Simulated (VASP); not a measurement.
Output of a VASP run:

**OSZICAR**
```
       N       E                     dE             d eps       ncg     rms          rms(c)
DAV:   1     0.795611729651E+02    0.79561E+02   -0.65297E+03  5402   0.117E+03
DAV:   2    -0.879945641880E+01   -0.88361E+02   -0.85808E+02  5504   0.306E+02
DAV:   3    -0.137565633542E+02   -0.49571E+01   -0.47246E+01  8199   0.727E+01
DAV:   4    -0.139192354438E+02   -0.16267E+00   -0.16132E+00  6810   0.113E+01
DAV:   5    -0.139252821398E+02   -0.60467E-02   -0.60429E-02  7827   0.203E+00    0.100E+01
DAV:   6    -0.124859702473E+02    0.14393E+01   -0.11937E+01  6610   0.382E+01    0.327E+00
DAV:   7    -0.123680455572E+02    0.11792E+00   -0.10098E+00  6273   0.110E+01    0.196E+00
DAV:   8    -0.123572146908E+02    0.10831E-01   -0.13003E-01  5998   0.394E+00    0.456E-01
DAV:   9    -0.123560710930E+02    0.11436E-02   -0.22250E-02  6489   0.197E+00    0.225E-01
DAV:  10    -0.123561483176E+02   -0.77225E-04   -0.13795E-03  6658   0.426E-01    0.528E-02
DAV:  11    -0.123561355758E+02    0.12742E-04   -0.30458E-04  7131   0.191E-01    0.414E-02
DAV:  12    -0.123561360186E+02   -0.44279E-06   -0.21142E-05  6224   0.487E-02    0.963E-03
DAV:  13    -0.123561358028E+02    0.21571E-06   -0.13868E-06  4867   0.164E-02
   1 F= -.12356136E+02 E0= -.12356360E+02  d E =0.671648E-03
```

### OUTCAR
```
------------------------ aborting loop because EDIFF is reached ----------------------------------------
  FORCE on cell =-STRESS in cart. coord.  units (eV):
  Direction    XX          YY          ZZ          XY          YZ          ZX
  --------------------------------------------------------------------------------------
  Total        0.4911842      1.0037332      1.0563580      0.0000000      0.0000000      0.0000000
  in kB       25.1784611     51.4521005     54.1496892      0.0000000      0.0000000      0.0000000
  external PRESSURE =      43.5934169 kB  Pullay stress =       0.0000000 kB
  volume of cell :       31.26
      direct lattice vectors                 reciprocal lattice vectors
     2.829310000  0.000000000  0.000000000     0.353443066  0.000000000  0.000000000
     0.000000000  2.784281000  0.000000000     0.000000000  0.359159151  0.000000000
     0.000000000  0.000000000  3.967639000     0.000000000  0.000000000  0.252039059
 POSITION                                       TOTAL-FORCE (eV/Angst)
 -----------------------------------------------------------------------------------
      0.00000      0.00000      0.00000         0.349150      0.000000      0.000000
      1.48324      1.39214      1.98382        -0.349150      0.000000      0.000000
 -----------------------------------------------------------------------------------
    total drift:                               -0.000001      0.000000      0.000000
  FREE ENERGIE OF THE ION-ELECTRON SYSTEM (eV)
  ---------------------------------------------------
  free  energy   TOTEN  =       -12.3561358028 eV

  energy  without entropy=      -12.3568074509  energy(sigma->0) =      -12.35635969
```
(Selected blocks of OUTCAR.)

**POSCAR**
```
TiAl
1
    2.8293100000     0.0000000000     0.0000000000
    0.0000000000     2.7842810000     0.0000000000
    0.0000000000     0.0000000000     3.9676390000
Ti Al
1 1
Direct
  0.0000000000   0.0000000000   0.0000000000
  0.5242410000   0.5000000000   0.5000000000
```

Question: Write an INCAR and KPOINTS that could have produced this output.

Answer: This is not unique; one that fits is the input of the run itself, PBE GGA, plane waves, VASP's PBE PAW potentials (set 64).

INCAR:
```
ALGO=Normal
EDIFF=1E-6
ENCUT=400
GGA=PE
ISIF=2
ISMEAR=1
LASPH=.True.
LCHARG=.False.
LMAXMIX=4
LREAL=.False.
LWAVE=.False.
NELM=100
PREC=Accurate
SIGMA=0.1
SYSTEM=TiAl
```

KPOINTS:
```
Automatic mesh
0
Gamma
12 12 8
0 0 0
```

POTCAR, in this order: Ti_sv Al (PBE.64 set). Program: vasp_std.

The compound is TiAl in the L1_0 structure. The cell was not relaxed at this level, atoms are displaced from their ideal sites. The electron count is odd and the run is not spin-polarised, which forces a metal.
